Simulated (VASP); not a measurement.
Set up this calculation in VASP 6.6.1, as the native input.

| Quantity | Value |
| --- | --- |
| Task | single point |
| Functional | PBE |
| Dispersion | D3(BJ) |
| Potentials or basis | VASP PAW PBE potentials, release 64 (Nb_sv, N, F) |
| Cutoff | 520 eV |
| k mesh | 12 × 12 × 1 |
| Occupations | gaussian, width 0.1 eV |
| Spin | no spin polarisation |
| Dipole correction | yes |
| Further INCAR settings | ALGO = Fast; EDIFF = 1e-06; NBANDS = 30 |

The structure of Nb2NF2 lies in POSCAR:

```
Nb2NF2
1.0
    3.4250000000      0.0000000000      0.0000000000
   -1.7125000000      2.9661370080      0.0000000000
    0.0000000000      0.0000000000     34.0000000000
Nb N F
2 1 2
Direct
    0.3333333333      0.6666666667      0.5278650533
    0.6666666667      0.3333333333      0.4721349467
    0.0000000000      0.0000000000      0.5000000000
    0.6666666667      0.3333333333      0.5640735294
    0.3333333333      0.6666666667      0.4359264706
```

The cell was built by a generator and needn't be a form met in nature.

One way to write it, as run:

INCAR

```
SYSTEM = Nb2NF2
  ALGO = Fast
  DIPOL = 0.5 0.5 0.500
  EDIFF = 1E-6
  ENCUT = 520
  GGA = PE
  IDIPOL = 3
  ISIF = 2
  ISMEAR = 0
  IVDW = 12
  LASPH = .TRUE.
  LCHARG = .FALSE.
  LDIPOL = .TRUE.
  LREAL = .FALSE.
  LWAVE = .FALSE.
  NBANDS = 30
  NELM = 80
  PREC = Accurate
  SIGMA = 0.1
```

KPOINTS

```
k-points
0
G
  12 12 1
  0 0 0
```

Potentials or basis: VASP PAW PBE potentials, release 64 (Nb_sv, N, F).

Command:

```sh
$ cat potpaw_PBE.64/Nb_sv/POTCAR potpaw_PBE.64/N/POTCAR potpaw_PBE.64/F/POTCAR > POTCAR
$ mpirun -np 1 vasp_std > vasp.out
```

It gave:

```
Largest force              : 0.376 eV/Å
Band gap on the k mesh     : none (metal or under the smearing width)
Dispersion energy per atom : -0.212 eV
```

Caveat: an odd number of electrons without spin polarisation forces a metal; a magnetic or distorted state may lie lower.

Wall time 12 min on 1 thread of Intel(R) Xeon(R) 6975P-C (Granite Rapids) (shared host), peak memory 0.56 GiB.
